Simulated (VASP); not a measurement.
# Pd18C in VASP: single point with PBEsol

Aim: the single point of Pd18C with PBEsol.

Program: VASP 6.6.1. These are calculated values, not measurements. Logs are shortened: lines on timing, memory, paths and dates and some standing lists are left out, and cuts for length are marked.

## 1. The cell of the first run

The cell holds a slab with vacuum, 19 atoms: a = 11.670 Å, b = 5.501 Å, c = 15.751 Å, α = 90.00°, β = 90.00°, γ = 90.00°.

## 2. Single point, PBEsol

Contents of INCAR:

```
SYSTEM = Pd18C
ALGO = Normal
EDIFF = 1E-6
ENCUT = 520
GGA = PS
ISIF = 2
ISMEAR = -1
LASPH = .True.
LCHARG = .False.
LREAL = Auto
LWAVE = .False.
NBANDS = 107
NELM = 100
PREC = Accurate
SIGMA = 0.05
```

Contents of KPOINTS:

```
k-points
0
Gamma
  1 3 1
  0 0 0
```

Contents of POSCAR:

```
Pd18C
1.0
   11.6700000000      0.0000000000      0.0000000000
    0.0000000000      5.5012910000      0.0000000000
    0.0000000000      0.0000000000     15.7506450000
Pd C
18 1
Direct
    0.0000000000      0.0000000000      0.0634895000
    0.3333333000      0.0000000000      0.0634895000
    0.6666667000      0.0000000000      0.0634895000
    0.0000000000      0.5000000000      0.0634895000
    0.3333333000      0.5000000000      0.0634895000
    0.6666667000      0.5000000000      0.0634895000
    0.1679279340      0.2500466575      0.1485190746
    0.5012218935      0.2496832947      0.1424067928
    0.8274528359      0.2496821645      0.1471155016
    0.1660002879      0.7500624304      0.1458912606
    0.4988254847      0.7497174378      0.1440568059
    0.8316963359      0.7498454549      0.1447240596
   -0.0029839766      0.0010733145      0.2268153719
    0.3351026184     -0.0008072029      0.2289973530
    0.6634916923     -0.0008389360      0.2371768062
   -0.0030017728      0.4983255865      0.2267993580
    0.3348972495      0.5003499573      0.2290311161
    0.6639313513      0.4957380640      0.2382062283
    0.5578148141      0.7465834682      0.2555558695
```

Potentials or basis: VASP PAW PBE potentials, release 64 (Pd, C).

Command:

```console
$ cat potpaw_PBE.64/Pd/POTCAR potpaw_PBE.64/C/POTCAR > POTCAR
$ mpirun -np 1 vasp_std > vasp.out
```

OUTCAR:

```text
SYSTEM = Pd18C
   EDIFF = 1E-6
   ENCUT = 520
   GGA = PS
   ISIF = 2
   ISMEAR = -1
   LASPH = .True.
   LREAL = Auto
   NELM = 100
   PREC = Accurate

 ion  position               nearest neighbor table
   1  0.000  0.000  0.063-  13 2.57  10 2.71  12 2.72   7 2.74   4 2.75   4 2.75   9 2.77
   2  0.333  0.000  0.063-  14 2.61  11 2.69   8 2.70  10 2.72   7 2.72   5 2.75   5 2.75
   3  0.667  0.000  0.063-   9 2.67   8 2.68  12 2.69  11 2.71  15 2.74   6 2.75   6 2.75
   4  0.000  0.500  0.063-  16 2.57  10 2.71  12 2.72   7 2.74   1 2.75   1 2.75   9 2.77
   5  0.333  0.500  0.063-  17 2.61  11 2.69   8 2.70  10 2.72   7 2.72   2 2.75   2 2.75
   6  0.667  0.500  0.063-   9 2.67   8 2.68  12 2.69  11 2.71   3 2.75   3 2.75  18 2.75
   7  0.168  0.250  0.149-  17 2.70  14 2.71  16 2.71  13 2.72   5 2.72   2 2.72   4 2.74   1 2.74
                            10 2.75  10 2.75
   8  0.501  0.250  0.142-   3 2.68   6 2.68   2 2.70   5 2.70  14 2.74  17 2.74  11 2.75  11 2.75
                            15 2.78  18 2.78
   9  0.827  0.250  0.147-   3 2.67   6 2.67  16 2.71  13 2.71  18 2.74  12 2.75  15 2.75  12 2.75
                             1 2.77   4 2.77
  10  0.166  0.750  0.146-   1 2.71   4 2.71   2 2.72   5 2.72  13 2.72  16 2.73  14 2.74  17 2.74
                             7 2.75   7 2.75
  11  0.499  0.750  0.144-  19 1.89   5 2.69   2 2.69  14 2.71  17 2.71   6 2.71   3 2.71   8 2.75
                             8 2.75  15 2.78  18 2.80
  12  0.832  0.750  0.145-   6 2.69   3 2.69  13 2.70  16 2.70   4 2.72   1 2.72   9 2.75   9 2.75
                            15 2.80  18 2.82
  13  0.997  0.001  0.227-   1 2.57  12 2.70   9 2.71   7 2.72  10 2.72  16 2.74  16 2.77
  14  0.335  0.999  0.229-   2 2.61   7 2.71  11 2.71  10 2.74   8 2.74  17 2.74  17 2.76
  15  0.663  0.999  0.237-  19 1.88  18 2.73   3 2.74   9 2.75  18 2.77   8 2.78  11 2.78  12 2.80

  16  0.997  0.498  0.227-   4 2.57  12 2.70   9 2.71   7 2.71  10 2.73  13 2.74  13 2.77
  17  0.335  0.500  0.229-   5 2.61   7 2.70  11 2.71  10 2.74   8 2.74  14 2.74  14 2.76
  18  0.664  0.496  0.238-  19 1.87  15 2.73   9 2.74   6 2.75  15 2.77   8 2.78  11 2.80  12 2.82

  19  0.558  0.747  0.256-  18 1.87  15 1.88  11 1.89

  LATTYP: Found a simple orthorhombic cell.
 ALAT       =     5.5012910000
 B/A-ratio  =     2.1213202501
 C/A-ratio  =     2.8630815930

  Lattice vectors:

 A1 = (   0.0000000000,  -5.5012910000,   0.0000000000)
 A2 = (  11.6700000000,   0.0000000000,   0.0000000000)
 A3 = (   0.0000000000,   0.0000000000,  15.7506450000)

Analysis of symmetry for initial positions (statically):
=====================================================================
 Subroutine PRICEL returns:
 Original cell was already a primitive cell.

 Routine SETGRP: Setting up the symmetry group for a
 simple orthorhombic supercell.

 Subroutine GETGRP returns: Found  1 space group operations
 (whereof  1 operations were pure point group operations)
 out of a pool of  8 trial point group operations.

The static configuration has the point symmetry C_1 .

Analysis of symmetry for dynamics (positions and initial velocities):
=====================================================================
 Subroutine PRICEL returns:
 Original cell was already a primitive cell.

 Routine SETGRP: Setting up the symmetry group for a
 simple orthorhombic supercell.

 Subroutine GETGRP returns: Found  1 space group operations
 (whereof  1 operations were pure point group operations)
 out of a pool of  8 trial point group operations.

The dynamic configuration has the point symmetry C_1 .

 Subroutine INISYM returns: Found  1 space group operations
 (whereof  1 operations are pure point group operations),
 and found     1 'primitive' translations

----------------------------------------------------------------------------------------

                                     Primitive cell

  volume of cell :    1011.1924

  direct lattice vectors                    reciprocal lattice vectors
    11.670000000  0.000000000  0.000000000     0.085689803  0.000000000  0.000000000
     0.000000000  5.501291000  0.000000000     0.000000000  0.181775514  0.000000000
     0.000000000  0.000000000 15.750645000     0.000000000  0.000000000  0.063489463

  length of vectors
    11.670000000  5.501291000 15.750645000     0.085689803  0.181775514  0.063489463

  position of ions in fractional coordinates (direct lattice)
     0.000000000  0.000000000  0.063489500
     0.333333300  0.000000000  0.063489500
     0.666666700  0.000000000  0.063489500
     0.000000000  0.500000000  0.063489500
     0.333333300  0.500000000  0.063489500
     0.666666700  0.500000000  0.063489500
[... 11 lines left out ...]
     0.663931351  0.495738064  0.238206228
     0.557814814  0.746583468  0.255555870

  ion indices of the primitive-cell ions
   primitive index   ion index
                 1           1
                 2           2
                 3           3
                 4           4
                 5           5
                 6           6
[... 11 lines left out ...]
                18          18
                19          19

----------------------------------------------------------------------------------------

 KPOINTS: k-points

Automatic generation of k-mesh.
 Grid dimensions read from file:
 generate k-points for:    1    3    1

 Generating k-lattice:

  Cartesian coordinates                     Fractional coordinates (reciprocal lattice)
     0.085689803  0.000000000  0.000000000     1.000000000  0.000000000  0.000000000
     0.000000000  0.060591838  0.000000000     0.000000000  0.333333333  0.000000000
     0.000000000  0.000000000  0.063489463     0.000000000  0.000000000  1.000000000

  Length of vectors
     0.085689803  0.060591838  0.063489463

  Shift w.r.t. Gamma in fractional coordinates (k-lattice)
     0.000000000  0.000000000  0.000000000

 Subroutine IBZKPT returns following result:
 ===========================================

 Found      2 irreducible k-points:

 Following reciprocal coordinates:
            Coordinates               Weight
  0.000000  0.000000  0.000000      1.000000
  0.000000  0.333333  0.000000      2.000000
   k-points           NKPTS =      2   k-points in BZ     NKDIM =      2   number of bands    NBANDS=    107
   number of dos      NEDOS =    301   number of ions     NIONS =     19
   total plane-waves  NPLWV = 453600
   dimension x,y,z NGX =    90 NGY =   42 NGZ =  120
   dimension x,y,z NGXF=   180 NGYF=   84 NGZF=  240
   ions per type =              18   1
   NGX,Y,Z   is equivalent  to a cutoff of  12.82, 12.69, 12.67 a.u.
   NGXF,Y,Z  is equivalent  to a cutoff of  25.64, 25.38, 25.33 a.u.
 SYSTEM =  Pd18C
   PREC   = accura    normal or accurate (medium, high low for compatibility)
   ISTART =      0    job   : 0-new  1-cont  2-samecut
   ICHARG =      2    charge: 1-file 2-atom 10-const
   ISPIN  =      1    spin polarized calculation?
   LNONCOLLINEAR =      F non collinear calculations
   LSORBIT =      F    spin-orbit coupling
   LASPH  =      T    aspherical Exc in radial PAW
   ENCUT  =  520.0 eV  38.22 Ry    6.18 a.u.  21.70 10.23 29.29*2*pi/ulx,y,z
   NELM   =    100;   NELMIN=  2; NELMDL= -5     # of ELM steps
   EDIFF  = 0.1E-05   stopping-criterion for ELM
   LREAL  =      T    real-space projection
   EDIFFG = 0.1E-04   stopping-criterion for IOM
   NSW    =      0    number of steps for IOM
   IBRION =     -1    ionic relax: 0-MD 1-quasi-New 2-CG
   NFREE  =      0    steps in history (QN), initial steepest desc. (CG)
   ISIF   =      2    stress and relaxation
   ISYM   =      2    0-nonsym 1-usesym 2-fastsym
   POTIM  = 0.5000    time-step for ionic-motion
   TEBEG  =    0.0;   TEEND  =   0.0 temperature during run
   PSTRESS=    0.0 pullay stress
   NELECT =     184.0000    total number of electrons
   NUPDOWN=      -1.0000    fix difference up-down
   EMIN   =  10.00;   EMAX   =-10.00  energy-range for DOS
   EFERMI =   0.00;   METHOD = LEGACY
   ISMEAR =    -1;   SIGMA  =   0.05  broadening in eV -4-tet -1-fermi 0-gaus
   EFERMI_NEDOS =   21; number of points for ismear=-14 and -15
   IALGO  =     38    algorithm
   IMIX   =      4    mixing-type and parameters
     AMIX     =   0.40;   BMIX     =  1.00
     AMIX_MAG =   1.60;   BMIX_MAG =  1.00
  volume/ion in A,a.u.               =      53.22       359.15
  Fermi-wavevector in a.u.,A,eV,Ry     =   0.927690  1.753080 11.709290  0.860609
  Thomas-Fermi vector in A             =   2.053787
   LORBIT       =      0    0 simple, 1 ext, 2 COOP (PROOUT), +10 PAW based schemes
   GGA     = PS    functional components
   LHFCALC =     F    Hartree Fock is set to
   AEXX    =    0.0000 exact exchange contribution
   IVDW    =     0    specifies the selected vdW correction
   LEPSILON=     F    determine dielectric tensor
   LRPA    =     F    only Hartree local field effects (RPA)
 non-spin polarized calculation
  energy-cutoff  :      520.00
  volume of cell :     1011.19
 maximum number of plane-waves:     27272
 NGX is ok and might be reduce to    90
   NGX = 43   NGY = 21   NGZ = 59

 number of electron     184.0000039 magnetization

 Free energy of the ion-electron system (eV)
  ---------------------------------------------------
  ext. energy  EPLUGINS =         0.00000000
  ---------------------------------------------------
  free energy    TOTEN  =       -99.91061907 eV

  energy without entropy =      -99.55986243  energy(sigma->0) =      -99.73524075

 E-fermi :  -0.9395     XC(G=0):  -4.7177

 val. band max:       -0.9525204412   @ k =   0.0000   0.3333   0.0000
 cond. band min:      -0.9290264249   @ k =   0.0000   0.0000   0.0000
 fundamental gap:      0.0234940163
 Fermi energy:        -0.9394978483

 k-point     1 :       0.0000    0.0000    0.0000
  band No.  band energies     occupation
      1     -12.4586      2.00000
      2      -6.7902      2.00000
      3      -6.5650      2.00000
      4      -6.4254      2.00000
      5      -6.2342      2.00000
      6      -5.9804      2.00000
[... 96 lines left out ...]
    103       1.7764      0.00000
    104       1.8099      0.00000

 k-point     2 :       0.0000    0.3333    0.0000
  band No.  band energies     occupation
      1     -12.3974      2.00000
      2      -6.6045      2.00000
      3      -6.3971      2.00000
      4      -6.1101      2.00000
      5      -5.9933      2.00000
      6      -5.5137      2.00000
[... 96 lines left out ...]
    103       1.1509      0.00000
    104       1.5314      0.00000
 [bands above 104 left out]

------------------------ aborting loop because EDIFF is reached ----------------------------------------

  FORCE on cell =-STRESS in cart. coord.  units (eV):
  Direction    XX          YY          ZZ          XY          YZ          ZX
  --------------------------------------------------------------------------------------
  -------------------------------------------------------------------------------------
  Total      -12.9380051    -14.8975619     -0.1831608     -0.0653613      0.0379806      0.0762444
  in kB      -20.4995385    -23.6043456     -0.2902079     -0.1035612      0.0601782      0.1208049
  external PRESSURE =     -14.7980307 kB  Pullay stress =       0.0000000 kB

 VOLUME and BASIS-vectors are now :
 -----------------------------------------------------------------------------
  energy-cutoff  :      520.00
  volume of cell :     1011.19
      direct lattice vectors                 reciprocal lattice vectors
    11.670000000  0.000000000  0.000000000     0.085689803  0.000000000  0.000000000
     0.000000000  5.501291000  0.000000000     0.000000000  0.181775514  0.000000000
     0.000000000  0.000000000 15.750645000     0.000000000  0.000000000  0.063489463

 POSITION                                       TOTAL-FORCE (eV/Angst)
 -----------------------------------------------------------------------------------
      0.00000      0.00000      1.00000         0.078078      0.147035      0.097970
      3.89000      0.00000      1.00000        -0.221651      0.114469     -0.082461
      7.78000      0.00000      1.00000         0.162057      0.104055      0.003618
      0.00000      2.75065      1.00000         0.075005     -0.146734      0.097279
      3.89000      2.75065      1.00000        -0.219915     -0.112181     -0.079888
      7.78000      2.75065      1.00000         0.162216     -0.105688      0.053158
[... 11 lines left out ...]
      7.74808      2.72720      3.75190         0.110170     -0.105448     -0.056386
      6.50970      4.10717      4.02517        -0.069683      0.029573      0.146301
 -----------------------------------------------------------------------------------
    total drift:                               -0.007302     -0.000083     -0.004122

  FREE ENERGIE OF THE ION-ELECTRON SYSTEM (eV)
  ---------------------------------------------------
  free  energy   TOTEN  =       -99.9106190663 eV

  energy  without entropy=      -99.5598624318  energy(sigma->0) =      -99.73524075
```

Wall time 13 min (1 thread of Intel Xeon 6975P-C (Granite Rapids), shared host); peak memory 0.91 GiB.

What came out:

| Property | Result |
| --- | --- |
| Free energy | -99.9106 eV |
| Largest force | 0.263 eV/Å |
| Band gap on the k mesh | zero (bands 92 and 93 overlap by 0.18 eV) |

Forces on the atoms (eV/Å):
```
Pd   0.078  0.147  0.098
Pd  -0.222  0.114 -0.082
Pd   0.162  0.104  0.004
Pd   0.075 -0.147  0.097
Pd  -0.220 -0.112 -0.080
Pd   0.162 -0.106  0.053
Pd  -0.005 -0.008 -0.009
Pd   0.002  0.012 -0.023
Pd  -0.006  0.001  0.019
Pd  -0.004 -0.003 -0.005
Pd  -0.102 -0.014 -0.091
Pd  -0.020 -0.015 -0.004
Pd  -0.004  0.001 -0.020
Pd  -0.024 -0.001 -0.023
Pd   0.087  0.089  0.013
Pd  -0.007  0.001 -0.021
Pd   0.005  0.011 -0.014
Pd   0.110 -0.105 -0.056
C   -0.070  0.030  0.146
```

Levels at points of the mesh, in eV from the Fermi level:
| k point | band 89 | band 90 | band 91 | band 92 | band 93 | band 94 |
| --- | --- | --- | --- | --- | --- | --- |
| (0.00, 0.00, 0.00) | 0.03 | 0.04 | 0.06 | 0.08 | 0.12 | 0.14 |

Caveat: the k points lie up to 0.54 Å⁻¹ apart; there is no dipole correction, which matters where the two faces differ; the PAW data sets were made with another functional, which shifts forces and pressure a little.

The gap in the log of VASP goes by the Fermi energy; the results here count the filled bands.